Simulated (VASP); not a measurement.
Entries from a set of simulations; values are calculated unless marked as measured.

2H-MoSSe under blue phosphorene, AC: relaxation and electronic structure. The cell holds 5 atoms: 1 Se, 1 Mo, 1 S and 2 P. Cell: a = 3.195 Å, b = 3.195 Å, c = 25.733 Å, α = 90.0°, β = 90.0°, γ = 120.0°. Vacuum lies along c. The calculation used LDA, no spin polarisation; plane waves and PAW (Se, Mo, S, P) (and 1 further level or step) in VASP 6.6.1, with PAW datasets (Se, Mo, S, P), PAW release LDA 64, 12×12×1 k-mesh, ENCUT 400 eV, ISMEAR -1, SIGMA 0.05 eV in one of its runs. The ionisation potential of the clean slab is 6.00 eV and the polarisability per area of the slab or monolayer is 0.746 Å. The ionisation potential is 6.00 eV at the upper face and 5.42 eV at the lower. The atom that ends on top (P) moved outwards by 0.33 Å, counted from the mean of all atoms. Values taken over the cell's volume include its vacuum. Semilocal band edges put the ionisation potential too low and the gap too small.

Wall times in the study that this comes from, which may hold more runs than are used here (VASP, LDA, MoP2SeS, 5 atoms, k-mesh 12×12×1), all on 2 MPI ranks of AMD EPYC 9R14 (Zen 4), shared host:

| run | cutoff | runs | wall time |
| --- | --- | --- | --- |
| cell relaxation | 400 eV | 1 | 2.1 min |
| SCF, bands and DOS | 340 eV | 1 | 38 s |
| SCF | 340 eV | 2 | 15 s each |

[Hosts, paths, dates, database ids (printed as entryN), source tags and the programs' standing remarks are cut or masked in the printed files.]

[Runs that stopped without an error message from VASP are left out.]

[In band tables of VASP the shares of atoms and orbitals are scaled to a sum of 1 inside the atoms' spheres.]
